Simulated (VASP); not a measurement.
Input for VASP

INCAR:
```
SYSTEM = SnO
PREC = Accurate
ENCUT = 520
EDIFF = 1E-6
NELM = 100
ALGO = Normal
LREAL = .FALSE.
LASPH = .TRUE.
ISMEAR = 0
SIGMA = 0.05
GGA = PE
LMAXMIX = 4
LWAVE = .FALSE.
LCHARG = .FALSE.
ISIF = 2
```

**KPOINTS**
```
Automatic mesh
0
Monkhorst-Pack
5 4 2
0 0 0
```

POSCAR:
```
SnO
1
    3.8760000000     0.0000000000     0.0000000000
    0.0000000000     3.8760000000     0.0000000000
    0.0000000000     0.0000000000     4.9368000000
Sn O
2 2
Direct
  0.5000000000   0.0000000000   0.7620000000
  0.0000000000   0.5000000000   0.2380000000
  0.5000000000   0.5000000000   0.0000000000
  0.0000000000   0.0000000000   0.0000000000
```

POTCAR, in this order: Sn_d O (PBE.64 set). Program: vasp_std.

Task: What happens when VASP runs on this input?

Result: There is a fault: the mesh has unequal divisions along equivalent axes and breaks the lattice's symmetry. The run ends without an error. Against the sound run, the energy per atom (σ→0) falls by 0.001 eV/atom; the pressure falls by 0.03 GPa; the largest force decreases by 0.014 eV/Å; the band gap, read from the mesh points alone, increases by 1.33 eV. That rise is a sampling artefact: with even divisions along b and c, this Monkhorst-Pack mesh misses Γ and the whole plane kz = 0, where the sound run finds both band edges. The mesh is also coarser along c than the sound one.

### standard output
```
 POSCAR found type information on POSCAR SnO
 POSCAR found :  2 types and       4 ions
 Reading from existing POTCAR
 Reading from existing POTCAR
 LDA part: xc-table for (Slater+PW92), standard interpolation

 -----------------------------------------------------------------------------
|                                                                             |
|           W    W    AA    RRRRR   N    N  II  N    N   GGGG   !!!           |
|           W    W   A  A   R    R  NN   N  II  NN   N  G    G  !!!           |
|           W    W  A    A  R    R  N N  N  II  N N  N  G       !!!           |
|           W WW W  AAAAAA  RRRRR   N  N N  II  N  N N  G  GGG   !            |
|           WW  WW  A    A  R   R   N   NN  II  N   NN  G    G                |
|           W    W  A    A  R    R  N    N  II  N    N   GGGG   !!!           |
|                                                                             |
|     Your reciprocal lattice and k-lattice belong to different lattice       |
|     classes:                                                                |
|                                                                             |
|        The reciprocal lattice is simple tetragonal,                         |
|        whereas your k-lattice is simple orthorhombic.                       |
|                                                                             |
|     Results are often still useful ...                                      |
|                                                                             |
 -----------------------------------------------------------------------------

 POSCAR, INCAR and KPOINTS ok, starting setup
 WAVECAR not read
 entering main loop
       N       E                     dE             d eps       ncg     rms          rms(c)
DAV:   1     0.398151538901E+03    0.39815E+03   -0.20914E+04   304   0.253E+03
DAV:   2     0.278968800599E+02   -0.37025E+03   -0.36451E+03   328   0.582E+02
DAV:   3    -0.244107660028E+02   -0.52308E+02   -0.50761E+02   336   0.190E+02
DAV:   4    -0.264807818205E+02   -0.20700E+01   -0.20686E+01   344   0.434E+01
DAV:   5    -0.265314429009E+02   -0.50661E-01   -0.50657E-01   408   0.665E+00    0.117E+01
DAV:   6    -0.227705384384E+02    0.37609E+01   -0.26936E+01   488   0.540E+01    0.495E+00
DAV:   7    -0.227371482141E+02    0.33390E-01   -0.26270E+00   336   0.103E+01    0.259E+00
DAV:   8    -0.227398377612E+02   -0.26895E-02   -0.62877E-01   424   0.549E+00    0.106E+00
DAV:   9    -0.227169078740E+02    0.22930E-01   -0.18159E-01   456   0.379E+00    0.278E-01
DAV:  10    -0.227197120232E+02   -0.28041E-02   -0.24687E-02   408   0.131E+00    0.259E-01
DAV:  11    -0.227182078286E+02    0.15042E-02   -0.94884E-03   456   0.841E-01    0.287E-02
DAV:  12    -0.227183027693E+02   -0.94941E-04   -0.81641E-04   312   0.182E-01    0.452E-02
DAV:  13    -0.227182945185E+02    0.82508E-05   -0.11157E-04   464   0.109E-01    0.550E-03
DAV:  14    -0.227182942530E+02    0.26548E-06   -0.80851E-06   352   0.258E-02
   1 F= -.22718294E+02 E0= -.22718294E+02  d E =-.862926E-18
```

### OUTCAR
```
------------------------ aborting loop because EDIFF is reached ----------------------------------------
  FORCE on cell =-STRESS in cart. coord.  units (eV):
  Direction    XX          YY          ZZ          XY          YZ          ZX
  --------------------------------------------------------------------------------------
  Total       -0.4735847     -0.4735847     -0.3134086      0.0000000     -0.0000000      0.0000000
  in kB      -10.2304609    -10.2304609     -6.7703085      0.0000000     -0.0000000      0.0000000
  external PRESSURE =      -9.0770768 kB  Pullay stress =       0.0000000 kB
  volume of cell :       74.17
      direct lattice vectors                 reciprocal lattice vectors
     3.876000000  0.000000000  0.000000000     0.257997936  0.000000000  0.000000000
     0.000000000  3.876000000  0.000000000     0.000000000  0.257997936  0.000000000
     0.000000000  0.000000000  4.936800000     0.000000000  0.000000000  0.202560363
 POSITION                                       TOTAL-FORCE (eV/Angst)
 -----------------------------------------------------------------------------------
      1.93800      0.00000      3.76184        -0.000000      0.000000      0.303831
      0.00000      1.93800      1.17496         0.000000      0.000000     -0.303831
      1.93800      1.93800      0.00000        -0.000000      0.000000      0.000000
      0.00000      0.00000      0.00000        -0.000000     -0.000000      0.000000
 -----------------------------------------------------------------------------------
    total drift:                                0.000000      0.000000     -0.000000
  FREE ENERGIE OF THE ION-ELECTRON SYSTEM (eV)
  ---------------------------------------------------
  free  energy   TOTEN  =       -22.7182942530 eV

  energy  without entropy=      -22.7182942530  energy(sigma->0) =      -22.71829425
```
(Selected blocks of OUTCAR.)

To mend it, correct KPOINTS.
KPOINTS:
```
Automatic mesh
0
Gamma
5 5 4
0 0 0
```
The mended run (PBE GGA, plane waves, VASP's PBE PAW potentials (set 64)) converges, and its OSZICAR ends with
```
   1 F= -.22715593E+02 E0= -.22715593E+02  d E =-.318255E-15
```

The compound is SnO in the litharge structure. The cell was not relaxed at this level.
